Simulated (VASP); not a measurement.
# TiAgN (an interface model) in VASP: relaxation of the atoms with LDA

Aim: the relaxation of the atoms of TiAgN (an interface model) with LDA.

Program: VASP 6.6.1. These are calculated values, not measurements. Logs are shortened: lines on timing, memory, paths and dates and some standing lists are left out, and cuts for length are marked.

## (1) The crystal as given

The cell holds a interface, 12 atoms: a = 2.953 Å, b = 2.953 Å, c = 26.113 Å, α = 90.00°, β = 90.00°, γ = 90.00°.

The cell was built by a generator and needn't be a form met in nature.

## (2) Relaxation of the atoms, LDA

INCAR

```
SYSTEM = TiAgN
  PREC = Accurate
  ENCUT = 520
  EDIFF = 1E-6
  ISMEAR = 1
  SIGMA = 0.1
  LREAL = .False.
  LASPH = .True.
  NELM = 120
  ALGO = Normal
  ISIF = 2
  LWAVE = .False.
  LCHARG = .False.
  LDIPOL = .True.
  IDIPOL = 3
  DIPOL = 0.5 0.5 0.453
  GGA = CA
  IBRION = 2
  NSW = 90
  EDIFFG = -0.02
  KPAR = 4
```

KPOINTS

```
regular mesh
0
Gamma
  11 11 1
  0 0 0
```

POSCAR

```
TiAgN
1.0
    2.9525243200      0.0000000000      0.0000000000
    0.0000000000      2.9525243200      0.0000000000
    0.0000000000      0.0000000000     26.1128822100
Ti N Ag
4 4 4
Selective dynamics
Direct
    0.0000000000      0.0000000000      0.2297716500  F F F
    0.5000000000      0.5000000000      0.3097226100  T T T
    0.0000000000      0.0000000000      0.3896735700  T T T
    0.5000000000      0.5000000000      0.4696245300  T T T
    0.5000000000      0.5000000000      0.2297716500  F F F
    0.0000000000      0.0000000000      0.3097226100  T T T
    0.5000000000      0.5000000000      0.3896735700  T T T
    0.0000000000      0.0000000000      0.4696245300  T T T
    0.0000000000      0.0000000000      0.5500446100  T T T
    0.5000000000      0.5000000000      0.6234379300  T T T
    0.0000000000      0.0000000000      0.6968312500  T T T
    0.5000000000      0.5000000000      0.7702283500  T T T
```

Potentials or basis: VASP PAW LDA potentials, release 64 (Ti_sv, N, Ag).

Command:

```console
$ cat potpaw_LDA.64/Ti_sv/POTCAR potpaw_LDA.64/N/POTCAR potpaw_LDA.64/Ag/POTCAR > POTCAR
$ mpirun -np 4 vasp_std > vasp.out
```

OUTCAR:

```text
SYSTEM = TiAgN
   PREC = Accurate
   ENCUT = 520
   EDIFF = 1E-6
   ISMEAR = 1
   LREAL = .False.
   LASPH = .True.
   NELM = 120
   ISIF = 2
   GGA = CA
   IBRION = 2
   NSW = 90
   EDIFFG = -0.02

 ion  position               nearest neighbor table
   1  0.000  0.000  0.230-   5 2.09   5 2.09   5 2.09   5 2.09   6 2.09
   2  0.500  0.500  0.310-   6 2.09   6 2.09   6 2.09   6 2.09   7 2.09   5 2.09
   3  0.000  0.000  0.390-   7 2.09   7 2.09   7 2.09   7 2.09   8 2.09   6 2.09
   4  0.500  0.500  0.470-   8 2.09   8 2.09   8 2.09   8 2.09   7 2.09   9 2.96   9 2.96   9 2.96
                             9 2.96
   5  0.500  0.500  0.230-   1 2.09   1 2.09   1 2.09   1 2.09   2 2.09
   6  0.000  0.000  0.310-   2 2.09   2 2.09   2 2.09   2 2.09   3 2.09   1 2.09
   7  0.500  0.500  0.390-   3 2.09   3 2.09   3 2.09   3 2.09   4 2.09   2 2.09
   8  0.000  0.000  0.470-   4 2.09   4 2.09   4 2.09   4 2.09   3 2.09   9 2.10
   9  0.000  0.000  0.550-   8 2.10  10 2.83  10 2.83  10 2.83  10 2.83   4 2.96   4 2.96   4 2.96
                             4 2.96
  10  0.500  0.500  0.623-   9 2.83  11 2.83   9 2.83  11 2.83   9 2.83  11 2.83   9 2.83  11 2.83

  11  0.000  0.000  0.697-  10 2.83  10 2.83  10 2.83  10 2.83  12 2.83  12 2.83  12 2.83  12 2.83

  12  0.500  0.500  0.770-  11 2.83  11 2.83  11 2.83  11 2.83

  LATTYP: Found a simple tetragonal cell.
 ALAT       =     2.9525243200
 C/A-ratio  =     8.8442564327

  Lattice vectors:

 A1 = (   2.9525243200,   0.0000000000,   0.0000000000)
 A2 = (   0.0000000000,   2.9525243200,   0.0000000000)
 A3 = (   0.0000000000,   0.0000000000,  26.1128822100)

Analysis of symmetry for initial positions (statically):
=====================================================================
 Subroutine PRICEL returns:
 Original cell was already a primitive cell.

 Routine SETGRP: Setting up the symmetry group for a
 simple tetragonal supercell.

 Subroutine GETGRP returns: Found  8 space group operations
 (whereof  8 operations were pure point group operations)
 out of a pool of 16 trial point group operations.

The static configuration has the point symmetry C_4v.

Analysis of symmetry for dynamics (positions and initial velocities):
=====================================================================
 Subroutine PRICEL returns:
 Original cell was already a primitive cell.

 Routine SETGRP: Setting up the symmetry group for a
 simple tetragonal supercell.

 Subroutine GETGRP returns: Found  8 space group operations
 (whereof  8 operations were pure point group operations)
 out of a pool of 16 trial point group operations.

The dynamic configuration has the point symmetry C_4v.

Analysis of constrained symmetry for selective dynamics:
=====================================================================
 Subroutine PRICEL returns:
 Original cell was already a primitive cell.

 Routine SETGRP: Setting up the symmetry group for a
 simple tetragonal supercell.

 Subroutine GETGRP returns: Found  8 space group operations
 (whereof  8 operations were pure point group operations)
 out of a pool of 16 trial point group operations.

The constrained configuration has the point symmetry C_4v.

 Subroutine INISYM returns: Found  8 space group operations
 (whereof  8 operations are pure point group operations),
 and found     1 'primitive' translations

----------------------------------------------------------------------------------------

                                     Primitive cell

  volume of cell :     227.6364

  direct lattice vectors                    reciprocal lattice vectors
     2.952524320  0.000000000  0.000000000     0.338693230  0.000000000  0.000000000
     0.000000000  2.952524320  0.000000000     0.000000000  0.338693230  0.000000000
     0.000000000  0.000000000 26.112882210     0.000000000  0.000000000  0.038295275

  length of vectors
     2.952524320  2.952524320 26.112882210     0.338693230  0.338693230  0.038295275

  position of ions in fractional coordinates (direct lattice)
     0.000000000  0.000000000  0.229771650
[... 56 lines left out ...]
  0.090909  0.000000  0.000000      4.000000
  0.181818  0.000000  0.000000      4.000000
  0.272727  0.000000  0.000000      4.000000
  0.363636  0.000000  0.000000      4.000000
  0.454545  0.000000  0.000000      4.000000
[... 13 lines left out ...]
  0.454545  0.363636  0.000000      8.000000
  0.454545  0.454545  0.000000      4.000000
   k-points           NKPTS =     21   k-points in BZ     NKDIM =     21   number of bands    NBANDS=     67
   number of dos      NEDOS =    301   number of ions     NIONS =     12
   total plane-waves  NPLWV = 112896
   dimension x,y,z NGX =    24 NGY =   24 NGZ =  196
   dimension x,y,z NGXF=    48 NGYF=   48 NGZF=  392
   ions per type =               4   4   4
   NGX,Y,Z   is equivalent  to a cutoff of  13.51, 13.51, 12.48 a.u.
   NGXF,Y,Z  is equivalent  to a cutoff of  27.03, 27.03, 24.96 a.u.
 SYSTEM =  TiAgN
   PREC   = accura    normal or accurate (medium, high low for compatibility)
   ISTART =      0    job   : 0-new  1-cont  2-samecut
   ICHARG =      2    charge: 1-file 2-atom 10-const
   ISPIN  =      1    spin polarized calculation?
   LNONCOLLINEAR =      F non collinear calculations
   LSORBIT =      F    spin-orbit coupling
   LASPH  =      T    aspherical Exc in radial PAW
   ENCUT  =  520.0 eV  38.22 Ry    6.18 a.u.   5.49  5.49 48.55*2*pi/ulx,y,z
   NELM   =    120;   NELMIN=  2; NELMDL= -5     # of ELM steps
   EDIFF  = 0.1E-05   stopping-criterion for ELM
   LREAL  =      F    real-space projection
   EDIFFG = -.2E-01   stopping-criterion for IOM
   NSW    =     90    number of steps for IOM
   IBRION =      2    ionic relax: 0-MD 1-quasi-New 2-CG
   NFREE  =      1    steps in history (QN), initial steepest desc. (CG)
   ISIF   =      2    stress and relaxation
   ISYM   =      2    0-nonsym 1-usesym 2-fastsym
   POTIM  = 0.5000    time-step for ionic-motion
   TEBEG  =    0.0;   TEEND  =   0.0 temperature during run
   PSTRESS=    0.0 pullay stress
   NELECT =     112.0000    total number of electrons
   NUPDOWN=      -1.0000    fix difference up-down
   EMIN   =  10.00;   EMAX   =-10.00  energy-range for DOS
   EFERMI =   0.00;   METHOD = LEGACY
   ISMEAR =     1;   SIGMA  =   0.10  broadening in eV -4-tet -1-fermi 0-gaus
   EFERMI_NEDOS =   21; number of points for ismear=-14 and -15
   IALGO  =     38    algorithm
   IMIX   =      4    mixing-type and parameters
     AMIX     =   0.40;   BMIX     =  1.00
     AMIX_MAG =   1.60;   BMIX_MAG =  1.00
  volume/ion in A,a.u.               =      18.97       128.01
  Fermi-wavevector in a.u.,A,eV,Ry     =   1.292410  2.442300 22.726126  1.670323
  Thomas-Fermi vector in A             =   2.424119
   LORBIT       =      0    0 simple, 1 ext, 2 COOP (PROOUT), +10 PAW based schemes
   GGA     = CA    functional components
   LHFCALC =     F    Hartree Fock is set to
   AEXX    =    0.0000 exact exchange contribution
   IVDW    =     0    specifies the selected vdW correction
   LEPSILON=     F    determine dielectric tensor
   LRPA    =     F    only Hartree local field effects (RPA)
 conjugate gradient relaxation of ions
 non-spin polarized calculation
 Methfessel and Paxton  Order N= 1 SIGMA  =   0.10
  energy-cutoff  :      520.00
  volume of cell :      227.64
 maximum number of plane-waves:      6209
 NGX is ok and might be reduce to    24
   NGX = 11   NGY = 11   NGZ = 97

 dipolmoment           0.000000      0.000000     -0.009782 electrons x Angstroem

--------------------------------------- Ionic step        1  -------------------------------------------

 number of electron     112.0000007 magnetization

 Free energy of the ion-electron system (eV)
  ---------------------------------------------------
  ext. energy  EPLUGINS =         0.00000000
  ---------------------------------------------------
  free energy    TOTEN  =       -99.02013350 eV

  energy without entropy =      -99.01864343  energy(sigma->0) =      -99.01963681

------------------------ aborting loop because EDIFF is reached ----------------------------------------

  FORCE on cell =-STRESS in cart. coord.  units (eV):
  Direction    XX          YY          ZZ          XY          YZ          ZX
  --------------------------------------------------------------------------------------
  -------------------------------------------------------------------------------------
  Total       -6.8920768     -6.8920768     -1.1187442      0.0000000      0.0000000      0.0000000
  in kB      -48.5086191    -48.5086191     -7.8740760      0.0000000      0.0000000      0.0000000
  external PRESSURE =     -34.9637714 kB  Pullay stress =       0.0000000 kB
[... 119 lines left out ...]
  FREE ENERGIE OF THE ION-ELECTRON SYSTEM (eV)
  ---------------------------------------------------
  free  energy   TOTEN  =       -99.1555363686 eV

  energy  without entropy=      -99.1568871630  energy(sigma->0) =      -99.15598663

[... ionic steps 4 to 7 ...]

--------------------------------------- Ionic step        8  -------------------------------------------

 number of electron     112.0000007 magnetization

------------------------ aborting loop because EDIFF is reached ----------------------------------------
[... 87 lines left out ...]
--------------------------------------- Ionic step       10  -------------------------------------------

 number of electron     112.0000007 magnetization

 dipolmoment           0.000000      0.000000      0.090111 electrons x Angstroem

 Free energy of the ion-electron system (eV)
  ---------------------------------------------------
  ext. energy  EPLUGINS =         0.00000000
  ---------------------------------------------------
  free energy    TOTEN  =       -99.19625047 eV

  energy without entropy =      -99.19842086  energy(sigma->0) =      -99.19697393

 E-fermi :   4.9483     XC(G=0):  -8.8464

 val. band max:        4.9303038163   @ k =   0.4545   0.0909   0.0000
 cond. band min:       4.9541057829   @ k =   0.1818   0.0000   0.0000
 fundamental gap:      0.0238019667
 Fermi energy:         4.9483399913

 k-point     1 :       0.0000    0.0000    0.0000
  band No.  band energies     occupation
      1     -52.1629      2.00000
      2     -52.0849      2.00000
      3     -52.0025      2.00000
      4     -51.9208      2.00000
      5     -29.0706      2.00000
      6     -28.9338      2.00000
[... 1459 lines left out ...]
     66       7.5572      0.00000
     67       7.5605      0.00000

------------------------ aborting loop because EDIFF is reached ----------------------------------------

 vacuum level on the upper side and lower side of the slab       (xc-potential included)         0.412        -1.270

  FORCE on cell =-STRESS in cart. coord.  units (eV):
  Direction    XX          YY          ZZ          XY          YZ          ZX
  --------------------------------------------------------------------------------------
  -------------------------------------------------------------------------------------
  Total       -5.8527305     -5.8527305     -0.4466889      0.0000000      0.0000000      0.0000000
  in kB      -41.1933707    -41.1933707     -3.1439381      0.0000000      0.0000000      0.0000000
  external PRESSURE =     -28.5102265 kB  Pullay stress =       0.0000000 kB
[... 27 lines left out ...]
  FREE ENERGIE OF THE ION-ELECTRON SYSTEM (eV)
  ---------------------------------------------------
  free  energy   TOTEN  =       -99.1962504678 eV

  energy  without entropy=      -99.1984208573  energy(sigma->0) =      -99.19697393

 reached required accuracy - stopping structural energy minimisation

 vacuum level on the upper side and lower side of the slab         9.110         7.389
```

Wall time 34 min (4 MPI ranks of Intel Xeon Platinum 8259CL at 2.50GHz (Skylake/Cascade Lake), shared host); peak memory 0.44 GiB.

Results:

| Property | Result |
| --- | --- |
| Free energy | -99.1963 eV |
| Energy gained by relaxing | 14.7 meV/atom |
| Ionic steps | 10 |
| Band gap on the k mesh | none (metal or under the smearing width) |

The path:
```tsv
step	energy change (eV)	largest force (eV/Å)	pressure (GPa)
1	0.0000	2.0309	-3.50
2	-0.1286	1.8665	-3.33
3	-0.1354	1.7959	-3.19
4	-0.1574	1.7262	-3.17
5	-0.1661	1.6260	-3.11
6	-0.1743	1.5965	-2.97
7	-0.1749	1.5841	-2.91
8	-0.1760	1.5713	-2.87
9	-0.1760	1.5724	-2.87
10	-0.1761	1.5803	-2.85
```

Final structure:
```cif
data_structure
_symmetry_space_group_name_H-M 'P 1'
_symmetry_Int_Tables_number 1
_cell_length_a 2.9525
_cell_length_b 2.9525
_cell_length_c 26.1129
_cell_angle_alpha 90.000
_cell_angle_beta 90.000
_cell_angle_gamma 90.000
_cell_volume 227.64
loop_
_atom_site_label
_atom_site_type_symbol
_atom_site_fract_x
_atom_site_fract_y
_atom_site_fract_z
_atom_site_occupancy
Ti1 Ti 0.00000 0.00000 0.22977 1
Ti2 Ti 0.50000 0.50000 0.30886 1
Ti3 Ti 0.00000 0.00000 0.38753 1
Ti4 Ti 0.50000 0.50000 0.46647 1
N1 N 0.50000 0.50000 0.22977 1
N2 N 0.00000 0.00000 0.30648 1
N3 N 0.50000 0.50000 0.38930 1
N4 N 0.00000 0.00000 0.46780 1
Ag1 Ag 0.00000 0.00000 0.55494 1
Ag2 Ag 0.50000 0.50000 0.62571 1
Ag3 Ag 0.00000 0.00000 0.69766 1
Ag4 Ag 0.50000 0.50000 0.76746 1
```
